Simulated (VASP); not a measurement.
Write the native input for VASP 6.6.1 that does the following.

```yaml
Task: relaxation of the atoms
Functional: PBE
Potentials_or_basis: VASP PAW PBE potentials, release 64 (V_sv, N, Al)
Cutoff: 520 eV
k_mesh: 11 × 11 × 1
Occupations: methfessel-paxton, width 0.1 eV
Spin: no spin polarisation
Dipole_correction: yes
Atoms_held_fixed_from_0: "[0, 3]"
Further_INCAR_settings: ALGO = Fast; EDIFF = 1e-06; IBRION = 2; EDIFFG = -0.02; NSW = 90
```

The structure of AlVN (an interface model) lies in POSCAR:

```
AlVN
1.0
    2.9124880100      0.0000000000      0.0000000000
    0.0000000000      2.9124880100      0.0000000000
    0.0000000000      0.0000000000     21.9889459200
V N Al
3 3 3
Selective dynamics
Direct
    0.0000000000      0.0000000000      0.2728643800  F F F
    0.5000000000      0.5000000000      0.3665223400  T T T
    0.0000000000      0.0000000000      0.4601803100  T T T
    0.5000000000      0.5000000000      0.2728643800  F F F
    0.0000000000      0.0000000000      0.3665223400  T T T
    0.5000000000      0.5000000000      0.4601803100  T T T
    0.5000000000      0.5000000000      0.5465873600  T T T
    0.0000000000      0.0000000000      0.6368614900  T T T
    0.5000000000      0.5000000000      0.7271356200  T T T
```

The cell was built by a generator and needn't be a form met in nature.

The input as run:

INCAR

```
SYSTEM = AlVN
PREC = Accurate
ENCUT = 520
EDIFF = 1E-6
ISMEAR = 1
SIGMA = 0.1
LREAL = .FALSE.
LASPH = .TRUE.
NELM = 120
ALGO = Fast
ISIF = 2
LWAVE = .FALSE.
LCHARG = .FALSE.
LDIPOL = .TRUE.
IDIPOL = 3
DIPOL = 0.5 0.5 0.457
GGA = PE
IBRION = 2
NSW = 90
EDIFFG = -0.02
KPAR = 2
```

KPOINTS

```
Automatic mesh
0
G
  11 11 1
  0 0 0
```

Potentials or basis: VASP PAW PBE potentials, release 64 (V_sv, N, Al).

The run is started by

```bash
$ cat potpaw_PBE.64/V_sv/POTCAR potpaw_PBE.64/N/POTCAR potpaw_PBE.64/Al/POTCAR > POTCAR
$ mpirun -np 2 vasp_std > vasp.out
```

It gave:

```json
{"Energy gained by relaxing": "23.3 meV/atom", "Ionic steps": "23", "Band gap on the k mesh": "none (metal or under the smearing width)"}
```

Caveat: the run has no spin polarisation.

Wall time 30 min on 2 MPI ranks on Intel(R) Xeon(R) Platinum 8259CL CPU @ 2.50GHz (Skylake/Cascade Lake), on a shared host, peak memory 0.38 GiB a rank.
